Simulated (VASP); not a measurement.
Consider the following.

```
TiSe2
1.0
    1.75977    -3.04801     0.00000
    1.75977     3.04801     0.00000
    0.00000     0.00000     6.00846
Ti Se
1 2
Direct
  0.00000   0.00000   0.00000
  0.33333   0.66667   0.25739
  0.66667   0.33333   0.74261
```

Calculation: optB86b-vdW, VASP's PBE PAW potentials (set 64) (plane waves; VASP 6.6.1). Run with 520 eV cut-off, 11×11×6 Γ-centred mesh, tetrahedra with Blöchl corrections, potentials Ti_sv Se.

Tabulate the total density of states (states/eV per cell) against energy (eV; zero at the valence-band maximum or, without a gap, the Fermi level).

```tsv
E (eV)	DOS (states/eV)
-9.92	0.00
-9.61	0.00
-9.20	0.00
-8.89	0.00
-8.58	0.00
-8.17	0.00
-7.86	0.00
-7.55	0.00
-7.14	0.00
-6.83	0.00
-6.52	0.00
-6.10	0.00
-5.79	0.00
-5.49	0.00
-5.07	1.08
-4.76	1.62
-4.45	3.72
-4.04	2.25
-3.73	1.34
-3.42	1.60
-3.01	2.54
-2.70	4.58
-2.39	4.30
-1.98	2.73
-1.67	2.83
-1.36	2.70
-0.94	1.39
-0.63	0.91
-0.32	0.49
0.09	1.17
0.40	2.55
0.71	1.94
1.12	1.93
1.43	4.69
1.74	3.56
2.15	0.00
```
Within 2 eV below the Fermi level the largest weight inside VASP's projection spheres is Se p, then Ti d.

The compound is TiSe2 in the undistorted 1T layered structure, without the charge-density wave that it forms at low temperature. It was relaxed first.
